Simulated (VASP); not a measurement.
VASP runs on ZnS share one base input (LDA (Ceperley-Alder, Perdew-Zunger), plane waves, VASP's LDA PAW potentials (set 64)) and change the settings named in each case.

**INCAR**
```
! general
SYSTEM =ZnS
PREC   =Accurate
ENCUT  =300   ! plane-wave cut-off (eV)
LREAL  =.FALSE.   ! projection in real space or not
LASPH  =.TRUE.   ! aspherical one-centre terms

! electronic loop
EDIFF  =1E-6   ! SCF stop (eV)
NELM   =100
ALGO   =Normal   ! blocked Davidson
LMAXMIX=4   ! l cut-off of mixed one-centre charges

! smearing
ISMEAR =-1   ! Fermi-Dirac
SIGMA  =0.136   ! width (eV)

! ions
ISIF   =2

! output
LWAVE  =.FALSE.
LCHARG =.FALSE.

! other
LDIPOL =.TRUE.
IDIPOL =3
DIPOL  =0.5 0.5 0.5
```

File KPOINTS:
```
kpoints
0
gamma
 7 7 1
0 0 0
```

**POSCAR**
```
ZnS
1
    3.8955430000     0.0000000000     0.0000000000
   -1.9477720000     3.3736390000     0.0000000000
    0.0000000000     0.0000000000    27.8989000000
Zn S
6 6
Direct
  0.3333330000   0.6666670000   0.6253870000
  0.6666670000   0.3333330000   0.2906280000
  0.6666670000   0.3333330000   0.5139770000
  0.3333330000   0.6666670000   0.1792190000
  0.0000000000   0.0000000000   0.4022240000
  0.0000000000   0.0000000000   0.7369790000
  0.3333330000   0.6666670000   0.7089810000
  0.6666670000   0.3333330000   0.3742230000
  0.6666670000   0.3333330000   0.5975680000
  0.3333330000   0.6666670000   0.2628100000
  0.0000000000   0.0000000000   0.4860260000
  0.0000000000   0.0000000000   0.8207810000
```

POTCAR, in this order: Zn S (LDA.64 set). Program: vasp_std.

```
change                         E(σ→0) (eV/atom)  −TS (eV)
-----------------------------  ----------------  --------
base run                                -3.6136   -0.2358
SIGMA = 0.002 (not converged)           -3.6120   -0.0007
SIGMA = 0.01 (not converged)            -3.6087   -0.0033
SIGMA = 0.025                           -3.6044   -0.0119
SIGMA = 0.05 (not converged)            -3.6066   -0.0328
SIGMA = 0.1 (not converged)             -3.6196   -0.1588
SIGMA = 0.15                            -3.6050   -0.2823
SIGMA = 0.2 (not converged)             -3.6060   -0.4815
SIGMA = 0.3                             -3.6086   -0.9824
SIGMA = 0.5                             -3.6141   -2.4822
SIGMA = 0.8                             -3.5910         ?
ENCUT = 120                             13.2060   -0.2609
ENCUT = 150                              0.0597   -0.2373
```

−TS is for the whole cell of 12 atoms, the energy per atom. The slab is polar with bare faces, and its self-consistency is hard to reach: energies scatter by about 0.01 eV/atom between neighbouring widths, so small differences between them are no smearing effect.

Task: Some entries are withheld; supply them.

Result: 
- SIGMA = 0.8, −TS (eV): -7.1084

Energies of different potentials or functionals have different zeros.  The cell holds a wide vacuum, so values per volume refer to the whole cell.

Left out are runs that ran out of time, are held back, or changed the cell or the kind of run, fixed moments of cells without a moment, rows past the twelfth, gaps on odd meshes, pressures of charged cells and columns that move by less than the noise.

The cell is a sheet or thin cut with vacuum, built from a database entry that may be metastable or hypothetical.
